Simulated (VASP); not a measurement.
# linear W chain, spacing 2.521 A: magnetic orders, part 2 of 2

Is linear W chain, spacing 2.521 A a ferromagnet or an antiferromagnet at this level?

VASP 6.6.1, plane waves and PAW; the level of theory is named at each step.

So far. Step 2 (Relax in the ferromagnetic state): The start already met the threshold, so nothing moved. Step 3 (Magnetic order, start order fm, signs ++): The largest moment at the end is 0.63 μB, and the moments of the cell sum to 1.52 μB.

### 4. Magnetic order, start order AFM 1, signs +-

This step: PBE, spin-polarised, from moments of both signs; plane waves and PAW (W) (VASP 6.6.1).

INCAR

```
SYSTEM = W
PREC = Normal
ENCUT = 350
EDIFF = 1E-06
NELM = 150
ISMEAR = 1
SIGMA = 0.05
LREAL = .FALSE.
ALGO = Normal
GGA = PE
NBANDS = 15
ISPIN = 2
MAGMOM = 1 -1
LASPH = .TRUE.
LMAXMIX = 4
LORBIT = 11
LWAVE = .FALSE.
LCHARG = .TRUE.
NCORE = 2
AMIX = 0.2
BMIX = 1E-04
AMIX_MAG = 0.8
BMIX_MAG = 1E-04
```

POSCAR

```
W
1.0
   12.0000000000      0.0000000000      0.0000000000
    0.0000000000     12.0000000000      0.0000000000
    0.0000000000      0.0000000000      5.0420000000
W
2
Direct
    0.5000000000      0.5000000000      0.0000000000
    0.5000000000      0.5000000000      0.5000000000
```

KPOINTS

```
Automatic mesh
0
Gamma
1 1 8
0 0 0
```

Potentials, in the order of the species: W (PBE family, release 64).

Command:

```bash
$ mpirun -np 2 vasp_std
```

What it wrote:

```text
[... set-up lines as in an earlier step ...]
 entering main loop
       N       E                     dE             d eps       ncg     rms          rms(c)
DAV:   1     0.417666562508E+02    0.41767E+02   -0.19091E+03   300   0.333E+02
DAV:   2    -0.942453846376E+00   -0.42709E+02   -0.39963E+02   600   0.478E+01
DAV:   3    -0.140362222768E+02   -0.13094E+02   -0.11925E+02   443   0.366E+01
DAV:   4    -0.146433496030E+02   -0.60713E+00   -0.58691E+00   357   0.107E+01
DAV:   5    -0.146617210910E+02   -0.18371E-01   -0.18327E-01   441   0.159E+00    0.113E+01
DAV:   6    -0.142132706400E+02    0.44845E+00   -0.15949E-01   377   0.189E+00    0.835E+00
DAV:   7    -0.139497000236E+02    0.26357E+00   -0.19615E+00   416   0.464E+00    0.312E+00
DAV:   8    -0.141228311117E+02   -0.17313E+00   -0.54107E-01   395   0.134E+00    0.422E+00
DAV:   9    -0.138796715463E+02    0.24316E+00   -0.14339E+00   406   0.227E+00    0.329E+00
DAV:  10    -0.137257857153E+02    0.15389E+00   -0.99615E-01   392   0.162E+00    0.202E+00
DAV:  11    -0.137439706559E+02   -0.18185E-01   -0.48713E-01   328   0.126E+00    0.147E+00
DAV:  12    -0.137359170063E+02    0.80536E-02   -0.48666E-02   342   0.879E-01    0.116E+00
DAV:  13    -0.137293223208E+02    0.65947E-02   -0.24529E-01   399   0.167E+00    0.865E-01
DAV:  14    -0.137123139447E+02    0.17008E-01   -0.39808E-01   376   0.119E+00    0.346E-01
DAV:  15    -0.137113917320E+02    0.92221E-03   -0.24289E-02   332   0.548E-01    0.243E-01
DAV:  16    -0.137099908422E+02    0.14009E-02   -0.14661E-02   392   0.272E-01    0.109E-01
DAV:  17    -0.137100042804E+02   -0.13438E-04   -0.62841E-04   332   0.124E-01    0.709E-02
DAV:  18    -0.137100172753E+02   -0.12995E-04   -0.35088E-05   439   0.306E-02    0.565E-02
DAV:  19    -0.137100085740E+02    0.87014E-05   -0.66050E-05   300   0.418E-02    0.304E-02
DAV:  20    -0.137099742613E+02    0.34313E-04   -0.16132E-04   436   0.413E-02    0.125E-02
DAV:  21    -0.137099793159E+02   -0.50546E-05   -0.25957E-05   332   0.141E-02    0.969E-03
DAV:  22    -0.137099804780E+02   -0.11620E-05   -0.34391E-06   220   0.823E-03    0.111E-02
DAV:  23    -0.137099848430E+02   -0.43651E-05   -0.50687E-05   342   0.193E-02    0.173E-02
DAV:  24    -0.137099806061E+02    0.42369E-05   -0.20937E-05   300   0.128E-02    0.107E-02
DAV:  25    -0.137099802167E+02    0.38938E-06   -0.13262E-06   206   0.347E-03
   1 F= -.13709980E+02 E0= -.13707629E+02  d E =-.705231E-02  mag=     0.0000
```

Elapsed: 44 s, on 2 MPI ranks of AMD EPYC 7R43, shared host; peak memory 0.4 GiB; 85 s of CPU time.

Parts of OUTCAR (step 4):

```text
The static configuration has the point symmetry D_4h.

 Found      5 irreducible k-points:

   NELECT =      12.0000    total number of electrons

 E-fermi :  -4.2018

 spin component 1
 k-point     1 :       0.0000    0.0000    0.0000
  band No.  band energies     occupation
    ...
      2      -6.4020      1.00000
      3      -6.4020      1.00000
      4      -5.6814      1.00000
      5      -4.6190      1.00000
      6      -4.6188      1.00000
      7      -3.0748      0.00000
      8      -3.0747      0.00000
      9      -2.8186      0.00000
     10      -2.2138      0.00000
     11      -2.2138      0.00000
    ...

 k-point     2 :       0.0000    0.0000    0.1250
  band No.  band energies     occupation
    ...
      2      -6.2788      1.00000
      3      -6.2788      1.00000
      4      -5.5916      1.00000
      5      -4.5698      1.00000
      6      -4.5695      1.00000
      7      -3.1461      0.00000
      8      -3.1461      0.00000
      9      -3.0536      0.00000
     10      -2.3903      0.00000
     11      -2.3903      0.00000
    ...

 k-point     3 :       0.0000    0.0000    0.2500
  band No.  band energies     occupation
    ...
      2      -5.9160      1.00000
      3      -5.9160      1.00000
      4      -5.3159      1.00000
      5      -4.4262      1.00000
      6      -4.4261      1.00000
      7      -3.6362     -0.00000
      8      -3.3423     -0.00000
      9      -3.3423     -0.00000
     10      -2.9407      0.00000
     11      -2.9407      0.00000
    ...

 k-point     4 :       0.0000    0.0000    0.3750
  band No.  band energies     occupation
    ...
      2      -5.3370      1.00000
      3      -5.3370      1.00000
      4      -4.8192      1.00000
      5      -4.4045      1.00000
      6      -4.2019      0.50127
      7      -4.2017      0.49873
      8      -3.7415     -0.00000
      9      -3.7415     -0.00000
     10      -3.6182     -0.00000
     11      -3.6181     -0.00000
    ...

  Total       -0.0857145     -0.0857145    -16.1458527      0.0000000      0.0000000     -0.0000000
  in kB       -0.1891471     -0.1891471    -35.6292135      0.0000000      0.0000000     -0.0000000
  external PRESSURE =     -12.0025026 kB  Pullay stress =       0.0000000 kB

 POSITION                                       TOTAL-FORCE (eV/Angst)
 -----------------------------------------------------------------------------------
      6.00000      6.00000      0.00000         0.000000      0.000000      0.000000
      6.00000      6.00000      2.52100         0.000000      0.000000     -0.000000
 -----------------------------------------------------------------------------------
    total drift:                                0.000000      0.000000      0.000000

  FREE ENERGIE OF THE ION-ELECTRON SYSTEM (eV)
  ---------------------------------------------------
  free  energy   TOTEN  =       -13.7099802167 eV

  energy  without entropy=      -13.7029279036  energy(sigma->0) =      -13.70762945

 total charge
# of ion       s       p       d       tot
------------------------------------------
    1        0.715   0.167   3.915   4.797
    2        0.715   0.167   3.915   4.797
--------------------------------------------------
tot          1.431   0.333   7.830   9.594

 magnetization (x)
# of ion       s       p       d       tot
------------------------------------------
    1       -0.000   0.000  -0.003  -0.003
    2        0.000  -0.000   0.003   0.003
--------------------------------------------------
tot          0.000   0.000   0.000   0.000

[... 8 parts as in an earlier step ...]

[... 3 further parts left out ...]
```

This step gave:

```yaml
electronic_cycles: 25
free_energy_toten: -13.71 eV
energy_at_zero_smearing: -13.71 eV
fermi_energy: -4.202 eV
```

Spin moment in the PAW sphere by atom:

```
atom  spin moment in the PAW sphere (μB)
  W1                             -0.0030
  W2                              0.0030
```

Valence density in the ca plane at fractional y = 0.500, with atoms of W within 0.2 Å of it. It is the smooth field of the valence electrons, not physical close to the nuclei.

Ten even steps from '0' (0.00 e/Å³) to '9' (0.82 e/Å³), each cell a mean:
```
00000000000000
00000000000000
00000000000000
00000000000000
00000000000000
00000000000000
00000000000000
00000000000000
00000000000000
22212222221222
66544566654456
98766799876679
88655788865578
54333455433345
11111111111111
00000000000000
00000000000000
00000000000000
00000000000000
00000000000000
00000000000000
00000000000000
00000000000000
00000000000000
```
Columns run along c (5.0 Å), rows up along a (12.0 Å). Atoms in or near the plane, at fractional coordinates: W at (0.00, 0.50), W at (0.50, 0.50).

The largest moment at the end is 0.00 μB, and the moments of the cell sum to 0.00 μB.

### 5. No spin polarisation

This step: PBE; plane waves and PAW (W) (VASP 6.6.1).

A run without spin shows what magnetism as such gains.

Changes to INCAR since step 4:

```diff
@@ -10,10 +10,7 @@
 GGA = PE
-NBANDS = 15
-ISPIN = 2
-MAGMOM = 1 -1
+NBANDS = 12
 LASPH = .TRUE.
-LMAXMIX = 4
 LORBIT = 11
 LWAVE = .FALSE.
-LCHARG = .TRUE.
+LCHARG = .FALSE.
 NCORE = 2
```

POSCAR is that of step 4.

KPOINTS is that of step 4.

Command:

```bash
$ mpirun -np 2 vasp_std
```

What it wrote:

```text
[... set-up lines as in an earlier step ...]
 entering main loop
       N       E                     dE             d eps       ncg     rms          rms(c)
DAV:   1     0.420583855124E+02    0.42058E+02   -0.19004E+03   120   0.407E+02
DAV:   2     0.515402798459E+00   -0.41543E+02   -0.40335E+02   240   0.543E+01
DAV:   3    -0.136704587902E+02   -0.14186E+02   -0.13194E+02   168   0.435E+01
DAV:   4    -0.146254957721E+02   -0.95504E+00   -0.85702E+00   156   0.147E+01
DAV:   5    -0.146689469539E+02   -0.43451E-01   -0.42928E-01   188   0.299E+00    0.113E+01
DAV:   6    -0.141593396368E+02    0.50961E+00   -0.16570E-01   136   0.237E+00    0.848E+00
DAV:   7    -0.137719624309E+02    0.38738E+00   -0.12571E+00   124   0.686E+00    0.145E+00
DAV:   8    -0.137595632629E+02    0.12399E-01   -0.45628E-02   156   0.126E+00    0.132E+00
DAV:   9    -0.137291804970E+02    0.30383E-01   -0.88584E-03   120   0.556E-01    0.102E+00
DAV:  10    -0.137104930802E+02    0.18687E-01   -0.23409E-02   144   0.992E-01    0.302E-01
DAV:  11    -0.137107736489E+02   -0.28057E-03   -0.36342E-03   140   0.328E-01    0.189E-01
DAV:  12    -0.137108871765E+02   -0.11353E-03   -0.69130E-05   152   0.554E-02    0.191E-01
DAV:  13    -0.137102266993E+02    0.66048E-03   -0.11275E-03   160   0.138E-01    0.866E-02
DAV:  14    -0.137101148959E+02    0.11180E-03   -0.63459E-04   164   0.998E-02    0.931E-02
DAV:  15    -0.137099961006E+02    0.11880E-03   -0.23756E-04   168   0.740E-02    0.503E-02
DAV:  16    -0.137099864215E+02    0.96791E-05   -0.17329E-05   192   0.200E-02    0.370E-02
DAV:  17    -0.137099841630E+02    0.22585E-05   -0.19890E-06   108   0.756E-03    0.308E-02
DAV:  18    -0.137099820905E+02    0.20725E-05   -0.27330E-06   152   0.684E-03    0.195E-02
DAV:  19    -0.137099812684E+02    0.82203E-06   -0.41083E-07    84   0.286E-03
   1 F= -.13709981E+02 E0= -.13707630E+02  d E =-.705232E-02
```

It took 18 s on 2 MPI ranks; peak memory 0.31 GiB; 35 s of CPU time.

Parts of OUTCAR (step 5):

```text
   k-points           NKPTS =      5   k-points in BZ     NKDIM =      5   number of bands    NBANDS=     12

   NELECT =      12.0000    total number of electrons

 E-fermi :  -4.2042

 k-point     1 :       0.0000    0.0000    0.0000
  band No.  band energies     occupation
    ...
      2      -6.4051      2.00000
      3      -6.4051      2.00000
      4      -5.6836      2.00000
      5      -4.6214      2.00000
      6      -4.6212      2.00000
      7      -3.0774      0.00000
      8      -3.0773      0.00000
      9      -2.8209      0.00000
     10      -2.2151      0.00000
     11      -2.2151      0.00000
    ...

  Total       -0.0561384     -0.0561384    -16.1422559      0.0000000     -0.0000000      0.0000000
  in kB       -0.1238811     -0.1238811    -35.6212765      0.0000000     -0.0000000      0.0000000
  external PRESSURE =     -11.9563462 kB  Pullay stress =       0.0000000 kB

  FREE ENERGIE OF THE ION-ELECTRON SYSTEM (eV)
  ---------------------------------------------------
  free  energy   TOTEN  =       -13.7099812684 eV

  energy  without entropy=      -13.7029289530  energy(sigma->0) =      -13.70763050

[... 8 parts as in an earlier step ...]

[... 8 further parts left out ...]
```

Numbers from this step:

* electronic cycles: 19
* Fermi energy: -4.204 eV

Energy at zero smearing: -13.70763 eV.

### 6. Summary

This step: collinear magnetic orders, PBE; plane waves and PAW (VASP 6.6.1).

Derived from the runs above.

This step gave:

```yaml
mean_moment_in_the_lowest_run: 0 μB
```

Orders, by row:

```
order  signs  energy above the lowest (meV/magnetic atom)  total moment (μB)  mean moment on carriers (μB)  gap on the mesh (eV)  signs at the end, of the atoms given a moment
   fm     ++                                         4.29              1.516                         0.628                     0                                             ++
afm 1     +-                                            0                  0                         0.003                     0                                             00
   nm                                                   0                  0                             0                     0                                              -
```

### 7. Magnetic order, other settings

This step: PBE, spin-polarised, from parallel moments; plane waves and PAW (W) (VASP 6.6.1).

The run is repeated with some settings moved, to see what they change.

INCAR

```
SYSTEM = W
PREC = Normal
ENCUT = 350
EDIFF = 1E-05
NELM = 120
ISMEAR = 1
SIGMA = 0.05
LREAL = .FALSE.
ALGO = Fast
GGA = PE
NBANDS = 15
ISPIN = 2
MAGMOM = 1 1
LASPH = .TRUE.
LMAXMIX = 4
LORBIT = 11
LWAVE = .FALSE.
LCHARG = .FALSE.
NCORE = 2
NELECT = 11
```

POSCAR is that of step 5.

KPOINTS is that of step 5.

Command:

```bash
$ mpirun -np 2 vasp_std
```

What it wrote:

```text
[... set-up lines as in an earlier step ...]
 entering main loop
       N       E                     dE             d eps       ncg     rms          rms(c)
DAV:   1     0.400287482471E+02    0.40029E+02   -0.15975E+03   300   0.283E+02
DAV:   2     0.173614788532E+01   -0.38293E+02   -0.35607E+02   600   0.442E+01
DAV:   3    -0.102859334342E+02   -0.12022E+02   -0.11004E+02   458   0.334E+01
DAV:   4    -0.108186064781E+02   -0.53267E+00   -0.51858E+00   357   0.950E+00
DAV:   5    -0.108324543666E+02   -0.13848E-01   -0.13826E-01   456   0.132E+00BRMIX: very serious problems
 the old and the new charge density differ
 old charge density:    12.00000 new   11.00000
    0.120E+01
RMM:   6    -0.894432634309E+01    0.18881E+01   -0.16964E+00   311   0.524E+00    0.454E+00
RMM:   7    -0.842685832467E+01    0.51747E+00   -0.18866E+00   334   0.466E+00    0.228E+00
RMM:   8    -0.829119651837E+01    0.13566E+00   -0.21943E-01   344   0.176E+00    0.127E+00
RMM:   9    -0.817084765120E+01    0.12035E+00   -0.78243E-02   340   0.893E-01    0.210E+00
RMM:  10    -0.809537100966E+01    0.75477E-01   -0.36841E-02   348   0.648E-01    0.195E+00
RMM:  11    -0.782001254800E+01    0.27536E+00   -0.74318E-02   384   0.105E+00    0.104E+00
RMM:  12    -0.786032487521E+01   -0.40312E-01   -0.35370E-02   343   0.105E+00    0.570E-01
RMM:  13    -0.800403409966E+01   -0.14371E+00   -0.63698E-02   400   0.955E-01    0.624E-01
RMM:  14    -0.799837705993E+01    0.56570E-02   -0.10063E-02   348   0.362E-01    0.444E-01
RMM:  15    -0.799876521928E+01   -0.38816E-03   -0.63939E-03   324   0.464E-01    0.322E-01
RMM:  16    -0.799710101155E+01    0.16642E-02   -0.82220E-03   322   0.445E-01    0.454E-01
RMM:  17    -0.799768890355E+01   -0.58789E-03   -0.15459E-03   333   0.252E-01    0.307E-01
RMM:  18    -0.799765397663E+01    0.34927E-04   -0.66141E-04   332   0.166E-01    0.193E-01
RMM:  19    -0.799837852173E+01   -0.72455E-03   -0.60030E-04   362   0.131E-01    0.145E-01
RMM:  20    -0.799884819735E+01   -0.46968E-03   -0.22018E-04   350   0.778E-02    0.120E-01
RMM:  21    -0.799889319677E+01   -0.44999E-04   -0.56908E-05   320   0.482E-02    0.114E-01
RMM:  22    -0.799867206897E+01    0.22113E-03   -0.11418E-04   371   0.662E-02    0.139E-01
RMM:  23    -0.799889961624E+01   -0.22755E-03   -0.20889E-04   375   0.826E-02    0.178E-01
RMM:  24    -0.799745417841E+01    0.14454E-02   -0.14750E-03   475   0.240E-01    0.251E-01
RMM:  25    -0.800031633762E+01   -0.28622E-02   -0.10065E-03   471   0.204E-01    0.567E-02
RMM:  26    -0.800018116627E+01    0.13517E-03   -0.22936E-04   414   0.724E-02    0.763E-02
RMM:  27    -0.800019868639E+01   -0.17520E-04   -0.54582E-05   335   0.489E-02    0.685E-02
RMM:  28    -0.800050557936E+01   -0.30689E-03   -0.11834E-05   252   0.194E-02    0.589E-02
RMM:  29    -0.800056791176E+01   -0.62332E-04   -0.28626E-05   330   0.330E-02    0.346E-02
RMM:  30    -0.800075726256E+01   -0.18935E-03   -0.99690E-05   404   0.498E-02    0.392E-02
RMM:  31    -0.800078930832E+01   -0.32046E-04   -0.12912E-05   243   0.271E-02    0.239E-02
RMM:  32    -0.800080533251E+01   -0.16024E-04   -0.16973E-06   197   0.872E-03    0.205E-02
RMM:  33    -0.800082314898E+01   -0.17816E-04   -0.96261E-06   257   0.193E-02    0.640E-03
RMM:  34    -0.800085537676E+01   -0.32228E-04   -0.26214E-06   215   0.113E-02    0.332E-03
RMM:  35    -0.800086035164E+01   -0.49749E-05   -0.28693E-07   157   0.306E-03
   1 F= -.80008604E+01 E0= -.80013018E+01  d E =0.132428E-02  mag=     4.4956
```

Run time: 74 s. Hardware: 2 MPI ranks; peak memory 0.41 GiB; 2.4 min of CPU time.

Parts of OUTCAR (step 7):

```text
NELECT = 11

 ion  position               nearest neighbor table
   1  0.500  0.500  0.000-   2 2.52   2 2.52
   2  0.500  0.500  0.500-   1 2.52   1 2.52

 E-fermi :  -7.6685

 spin component 1
 k-point     1 :       0.0000    0.0000    0.0000
  band No.  band energies     occupation
    ...
      2     -10.4224      1.00000
      3     -10.4224      1.00000
      4      -9.5240      1.00000
      5      -8.8246      1.00000
      6      -8.7746      1.00000
      7      -7.4680     -0.00000
      8      -7.4134     -0.00000
      9      -6.9250     -0.00000
     10      -5.0229      0.00000
     11      -5.0229      0.00000
    ...

 k-point     2 :       0.0000    0.0000    0.1250
  band No.  band energies     occupation
    ...
      2     -10.2960      1.00000
      3     -10.2960      1.00000
      4      -9.4467      1.00000
      5      -8.7804      1.00000
      6      -8.7302      1.00000
      7      -7.5290     -0.00029
      8      -7.4747     -0.00000
      9      -7.0961     -0.00000
     10      -5.6479      0.00000
     11      -5.6479      0.00000
    ...

  Total       -1.8915541     -1.8915541     -6.6459793      0.0000000     -0.0000000      0.0000000
  in kB       -4.1741112     -4.1741112    -14.6657485      0.0000000     -0.0000000      0.0000000
  external PRESSURE =      -7.6713236 kB  Pullay stress =       0.0000000 kB

  FREE ENERGIE OF THE ION-ELECTRON SYSTEM (eV)
  ---------------------------------------------------
  free  energy   TOTEN  =        -8.0008603516 eV

  energy  without entropy=       -8.0021846328  energy(sigma->0) =       -8.00130178

 magnetization (x)
# of ion       s       p       d       tot
------------------------------------------
    1        0.117   0.022   1.717   1.856
    2        0.117   0.022   1.717   1.856
--------------------------------------------------
tot          0.235   0.043   3.434   3.712

[... 8 parts as in an earlier step ...]

[... 12 further parts left out ...]
[key lines of the parts left out:]
Fermi energy:        -7.6684815238
```

Settings moved on purpose: NELECT = 11. The run ended without an error; the comparison shows what it cost.

Against the run that it repeats, EDIFF, ALGO and AMIX also differ.

The two runs compared:

```
                                              quantity  this run  the run it repeats  difference
                          energy at zero smearing (eV)   -8.0013             -13.699        5.70
                              free energy (TOTEN) (eV)   -8.0009             -13.698        5.70
                                     Fermi energy (eV)   -7.6685             -4.1122       -3.56
moment of the cell, from the last line of the log (μB)    4.4956              1.5159        2.98
                                     electronic cycles        35                  18          17
```

One result that differs is the moment of the cell, from the last line of the log, 4.50 μB against 1.52 μB.

### 8. Outcome

- mean moment in the lowest run: 0 μB

**Reading.** The lowest run started as afm 1 and holds 0.00 μB on average over the atoms that were given a moment; the next state, from fm, lies 4.3 meV a magnetic atom higher. The starts afm 1 and nm ended within 0.5 meV of each other, with moments of like size, so they probably reached one state. The lowest state carries next to no moment. The starts afm 1 ended with other signs than typed, or lost moments. Only these collinear orders were tried, and their comparison leaves spin-orbit coupling out.

[Lines on the potential files, build, host, timing and source positions are cut from VASP's logs without a mark.]

[Logs are printed without paths, hosts, clocks, repeated set-up lines and the standing remarks that a program may print on its own settings, such as how far it seeks lower states.]

[Hosts, paths, dates, database ids (printed as entryN), source tags and the programs' standing remarks are cut or masked in the printed files.]

[Runs that stopped without an error message from VASP are left out.]

[In band tables of VASP the shares of atoms and orbitals are scaled to a sum of 1 inside the atoms' spheres.]
